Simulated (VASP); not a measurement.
OSZICAR of a VASP run on NbTe (relaxed from the zinc blende structure, space group F-43m):

### OSZICAR
```
       N       E                     dE             d eps       ncg     rms          rms(c)
DAV:   1     0.574480017013E+02    0.57448E+02   -0.80442E+03   882   0.104E+03
DAV:   2    -0.475017529053E+02   -0.10495E+03   -0.10290E+03   969   0.301E+02
DAV:   3    -0.549398889411E+02   -0.74381E+01   -0.73075E+01  1262   0.668E+01
DAV:   4    -0.553953264755E+02   -0.45544E+00   -0.45181E+00  1116   0.152E+01
DAV:   5    -0.554280575527E+02   -0.32731E-01   -0.32679E-01  1281   0.324E+00    0.597E+00
DAV:   6    -0.489216918227E+02    0.65064E+01   -0.66003E+00  1148   0.258E+01    0.285E+00
DAV:   7    -0.478408889751E+02    0.10808E+01   -0.13268E+00   916   0.875E+00    0.192E+00
DAV:   8    -0.478469160146E+02   -0.60270E-02   -0.32788E-01   943   0.449E+00    0.109E+00
DAV:   9    -0.477858689793E+02    0.61047E-01   -0.26807E-01   881   0.437E+00    0.462E-01
DAV:  10    -0.478866342223E+02   -0.10077E+00   -0.14490E-01   893   0.406E+00    0.317E-01
DAV:  11    -0.478913732512E+02   -0.47390E-02   -0.84771E-03  1264   0.737E-01    0.257E-01
DAV:  12    -0.478381954327E+02    0.53178E-01   -0.42469E-02   819   0.148E+00    0.130E-01
DAV:  13    -0.478969126670E+02   -0.58717E-01   -0.35144E-02   779   0.136E+00    0.144E-01
DAV:  14    -0.478969182951E+02   -0.56282E-05   -0.56970E-03  1002   0.483E-01    0.107E-01
DAV:  15    -0.478977098901E+02   -0.79159E-03   -0.61268E-04   967   0.183E-01    0.809E-02
DAV:  16    -0.478966800618E+02    0.10298E-02   -0.69130E-04   924   0.183E-01    0.662E-02
DAV:  17    -0.478972226407E+02   -0.54258E-03   -0.90382E-05  1076   0.741E-02    0.507E-02
DAV:  18    -0.478980544304E+02   -0.83179E-03   -0.43586E-04   834   0.171E-01    0.356E-02
DAV:  19    -0.478980116629E+02    0.42768E-04   -0.42734E-04  1019   0.166E-01    0.951E-03
DAV:  20    -0.478981540102E+02   -0.14235E-03   -0.86757E-05   814   0.881E-02    0.640E-03
DAV:  21    -0.478981703800E+02   -0.16370E-04   -0.18352E-05  1248   0.269E-02    0.103E-02
DAV:  22    -0.478981771347E+02   -0.67547E-05   -0.20871E-06   638   0.106E-02    0.860E-03
DAV:  23    -0.478981841038E+02   -0.69691E-05   -0.48397E-06   942   0.162E-02    0.291E-03
DAV:  24    -0.478981854517E+02   -0.13479E-05   -0.33648E-06   811   0.125E-02    0.271E-03
DAV:  25    -0.478981851422E+02    0.30949E-06   -0.39697E-07   467   0.602E-03
   1 F= -.47898185E+02 E0= -.47896854E+02  d E =-.478982E+02
       N       E                     dE             d eps       ncg     rms          rms(c)
DAV:   1    -0.883962415720E+02   -0.40498E+02   -0.11488E+03   789   0.459E+02    0.530E+01
DAV:   2    -0.527204579024E+02    0.35676E+02   -0.72104E+01   904   0.116E+02    0.187E+01
DAV:   3    -0.483041749065E+02    0.44163E+01   -0.43051E+01  1408   0.644E+01    0.133E+01
DAV:   4    -0.483041617906E+02    0.13116E-04   -0.69691E+00  1196   0.260E+01    0.556E+00
DAV:   5    -0.485340398950E+02   -0.22988E+00   -0.12834E+00  1034   0.110E+01    0.428E+00
DAV:   6    -0.485512379625E+02   -0.17198E-01   -0.14565E+00  1395   0.126E+01    0.260E+00
DAV:   7    -0.487159098221E+02   -0.16467E+00   -0.19037E-01   899   0.508E+00    0.148E+00
DAV:   8    -0.485840385212E+02    0.13187E+00   -0.10307E-01   844   0.317E+00    0.959E-01
DAV:   9    -0.487078187444E+02   -0.12378E+00   -0.11923E-01   772   0.327E+00    0.241E-01
DAV:  10    -0.487105935305E+02   -0.27748E-02   -0.11199E-02  1175   0.102E+00    0.245E-01
DAV:  11    -0.487104712660E+02    0.12226E-03   -0.25517E-04   969   0.154E-01    0.216E-01
DAV:  12    -0.487100567435E+02    0.41452E-03   -0.64250E-05  1165   0.774E-02    0.248E-01
DAV:  13    -0.487116167488E+02   -0.15600E-02   -0.13037E-03   892   0.325E-01    0.962E-02
DAV:  14    -0.487116531292E+02   -0.36380E-04   -0.10172E-04  1005   0.108E-01    0.724E-02
DAV:  15    -0.487116452233E+02    0.79058E-05   -0.17793E-05  1346   0.338E-02    0.577E-02
DAV:  16    -0.487116462393E+02   -0.10160E-05   -0.56800E-06   995   0.224E-02    0.253E-02
DAV:  17    -0.487116514991E+02   -0.52598E-05   -0.69915E-06   794   0.279E-02    0.875E-03
DAV:  18    -0.487116517682E+02   -0.26907E-06   -0.63631E-07   457   0.791E-03
   2 F= -.48711652E+02 E0= -.48711074E+02  d E =-.813467E+00
       N       E                     dE             d eps       ncg     rms          rms(c)
DAV:   1    -0.525299746347E+02   -0.38183E+01   -0.11245E+02   929   0.155E+02    0.112E+01
DAV:   2    -0.494644321532E+02    0.30655E+01   -0.21703E+01  1198   0.542E+01    0.586E+00
DAV:   3    -0.491175452978E+02    0.34689E+00   -0.10770E+00   893   0.886E+00    0.252E+00
DAV:   4    -0.490081955591E+02    0.10935E+00   -0.10491E+00  1261   0.796E+00    0.143E+00
DAV:   5    -0.490452718017E+02   -0.37076E-01   -0.53902E-02   959   0.201E+00    0.122E+00
DAV:   6    -0.490325761984E+02    0.12696E-01   -0.62763E-03   950   0.103E+00    0.896E-01
DAV:   7    -0.490787392565E+02   -0.46163E-01   -0.88630E-02  1341   0.271E+00    0.215E-01
DAV:   8    -0.490829797992E+02   -0.42405E-02   -0.52123E-03   888   0.766E-01    0.108E-01
DAV:   9    -0.490829832001E+02   -0.34009E-05   -0.78283E-04  1143   0.247E-01    0.239E-02
DAV:  10    -0.490831329642E+02   -0.14976E-03   -0.26980E-04   787   0.164E-01    0.278E-02
DAV:  11    -0.490831497467E+02   -0.16782E-04   -0.34816E-05   887   0.604E-02    0.173E-02
DAV:  12    -0.490831620153E+02   -0.12269E-04   -0.11612E-05   921   0.333E-02    0.919E-03
DAV:  13    -0.490831631820E+02   -0.11667E-05   -0.15905E-06   532   0.179E-02    0.653E-03
DAV:  14    -0.490831628770E+02    0.30495E-06   -0.67000E-07   422   0.103E-02
   3 F= -.49083163E+02 E0= -.49082856E+02  d E =-.118498E+01
       N       E                     dE             d eps       ncg     rms          rms(c)
DAV:   1    -0.490906238188E+02   -0.74606E-02   -0.23199E-01   914   0.688E+00    0.582E-01
DAV:   2    -0.490838360046E+02    0.67878E-02   -0.33292E-02   965   0.216E+00    0.250E-01
DAV:   3    -0.490832276630E+02    0.60834E-03   -0.23394E-03  1207   0.507E-01    0.900E-02
DAV:   4    -0.490830508830E+02    0.17678E-03   -0.11724E-03  1315   0.253E-01    0.578E-02
DAV:   5    -0.490831510278E+02   -0.10014E-03   -0.33442E-04   993   0.191E-01    0.438E-02
DAV:   6    -0.490832292445E+02   -0.78217E-04   -0.12179E-04   924   0.105E-01    0.169E-02
DAV:   7    -0.490832674544E+02   -0.38210E-04   -0.10641E-04  1290   0.718E-02    0.113E-02
DAV:   8    -0.490832703842E+02   -0.29298E-05   -0.11212E-05   887   0.308E-02    0.474E-03
DAV:   9    -0.490832714437E+02   -0.10595E-05   -0.27338E-06   759   0.138E-02    0.680E-04
DAV:  10    -0.490832720655E+02   -0.62182E-06   -0.55652E-07   402   0.892E-03
   4 F= -.49083272E+02 E0= -.49082937E+02  d E =-.118509E+01
       N       E                     dE             d eps       ncg     rms          rms(c)
DAV:   1    -0.490886800190E+02   -0.54086E-02   -0.17136E-01   919   0.591E+00    0.492E-01
DAV:   2    -0.490837118664E+02    0.49682E-02   -0.25130E-02   975   0.188E+00    0.214E-01
DAV:   3    -0.490832805736E+02    0.43129E-03   -0.16439E-03  1151   0.431E-01    0.781E-02
DAV:   4    -0.490831261595E+02    0.15441E-03   -0.98143E-04  1293   0.229E-01    0.533E-02
DAV:   5    -0.490831993585E+02   -0.73199E-04   -0.22103E-04   970   0.155E-01    0.380E-02
DAV:   6    -0.490832298875E+02   -0.30529E-04   -0.92491E-05   916   0.908E-02    0.147E-02
DAV:   7    -0.490832558805E+02   -0.25993E-04   -0.80831E-05  1279   0.643E-02    0.859E-03
DAV:   8    -0.490832593963E+02   -0.35158E-05   -0.35719E-06   883   0.176E-02    0.602E-03
DAV:   9    -0.490832593031E+02    0.93260E-07   -0.73144E-07   407   0.822E-03
   5 F= -.49083259E+02 E0= -.49082948E+02  d E =0.127624E-04
       N       E                     dE             d eps       ncg     rms          rms(c)
DAV:   1    -0.490848679562E+02   -0.16086E-02   -0.46925E-02   914   0.309E+00    0.260E-01
DAV:   2    -0.490834987194E+02    0.13692E-02   -0.67515E-03   975   0.974E-01    0.113E-01
DAV:   3    -0.490833764948E+02    0.12222E-03   -0.46346E-04  1183   0.227E-01    0.404E-02
DAV:   4    -0.490833415356E+02    0.34959E-04   -0.25107E-04  1315   0.117E-01    0.268E-02
DAV:   5    -0.490833650194E+02   -0.23484E-04   -0.64911E-05   975   0.837E-02    0.199E-02
DAV:   6    -0.490833814540E+02   -0.16435E-04   -0.24586E-05   912   0.476E-02    0.754E-03
DAV:   7    -0.490833916621E+02   -0.10208E-04   -0.21901E-05  1279   0.322E-02    0.497E-03
DAV:   8    -0.490833927044E+02   -0.10423E-05   -0.11848E-06   694   0.101E-02    0.314E-03
DAV:   9    -0.490833925330E+02    0.17138E-06   -0.24380E-07   377   0.520E-03
   6 F= -.49083393E+02 E0= -.49083069E+02  d E =-.120467E-03
```

Problem. Which electronic solver shows in the log?

Solution. It is blocked Davidson (ALGO = Normal, or the opening steps of other solvers). The INCAR had ALGO = Normal.

Problem. Can the final energy be trusted as converged?

Solution. The run converged. It stopped with EDIFF = 1E-6, NELM = 100, NSW = 60 and EDIFFG = -0.01 after 6 ionic steps (r2SCAN meta-GGA, plane waves, VASP's PBE PAW potentials (set 64)). Energy and stress use the plane-wave basis of the starting cell.

The structure was generated: NbTe was put into the zinc blende type (F-43m), which need not be its known phase. This run relaxes it. Symmetry was kept, so distortions that lower it aren't found. The electron count is odd and the run is not spin-polarised, which forces a metal.
